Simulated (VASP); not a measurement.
VASP runs on Bi (a7) share one base input (PBE GGA, plane waves, VASP's PBE PAW potentials (set 64)) and change the settings named in each case.

### POSCAR
```
Bi
4.6766230
  0.8715423501  -0.4903202589   0.0000000000
  0.8715423501   0.4903202589   0.0000000000
  0.6116159032   0.0000000000   0.7758482991
Bi
2
Cartesian
  0.5509999412  -0.0000000000   0.1815485020
  1.8137704625   0.0000000000   0.5942997971
```

File KPOINTS:
```
Regular mesh
0
G
9 9 9
```

### INCAR
```
# general
SYSTEM =Bi
PREC   =Accurate
ENCUT  =400
LREAL  =.FALSE.
LASPH  =.TRUE.   # aspherical one-centre terms

# electronic loop
EDIFF  =1E-6   # SCF stop (eV)
NELM   =100   # most electronic steps
ALGO   =Normal   # blocked Davidson
LMAXMIX=4   # l cut-off of mixed one-centre charges

# smearing
ISMEAR =1   # Methfessel-Paxton
SIGMA  =0.1

# functional
GGA    =PE   # PBE

# ions
ISIF   =2   # forces and stress, cell fixed

# output
LWAVE  =.FALSE.
LCHARG =.FALSE.
```

POTCAR, in this order: Bi_d (PBE.64 set). Program: vasp_std.

```
change                                                                          E(σ→0) (eV/atom)  pressure (GPa)  largest force (eV/Å)
------------------------------------------------------------------------------  ----------------  --------------  --------------------
base run                                                                                 -3.8404            4.50                 0.660
AGGAC = 0.0, GGA = BO, LUSE_VDW = .TRUE., PARAM1 = 0.1833333333, PARAM2 = 0.22           -0.4910             ___                   ___
GGA = 91                                                                                 -3.8763             ___                   ___
IVDW = 13                                                                                -4.3517            2.16                 0.654
GGA = RP                                                                                 -3.4432            5.92                 0.695
```

Complete the blanks.

- GGA = 91, pressure (GPa): 4.62
- GGA = 91, largest force (eV/Å): 0.674
- AGGAC = 0.0, GGA = BO, LUSE_VDW = .TRUE., PARAM1 = 0.1833333333, PARAM2 = 0.22, pressure (GPa): 4.30
- AGGAC = 0.0, GGA = BO, LUSE_VDW = .TRUE., PARAM1 = 0.1833333333, PARAM2 = 0.22, largest force (eV/Å): 0.665

Energies of different potentials or functionals have different zeros. Unless said otherwise, spin-orbit coupling is left out, though it shifts the bands of the heavy elements here.

Left out are runs that ran out of time, are held back, or changed the cell or the kind of run, fixed moments of cells without a moment, rows past the twelfth, gaps on odd meshes, pressures of charged cells and columns that move by less than the noise.

The crystal is Bi in a distorted a7 structure: the cell is strained and an atom is moved off its a7 site, which lowers the symmetry from R-3m to C2/m. Nothing was relaxed, so the forces and pressures belong to this distorted cell, not to equilibrium bismuth.
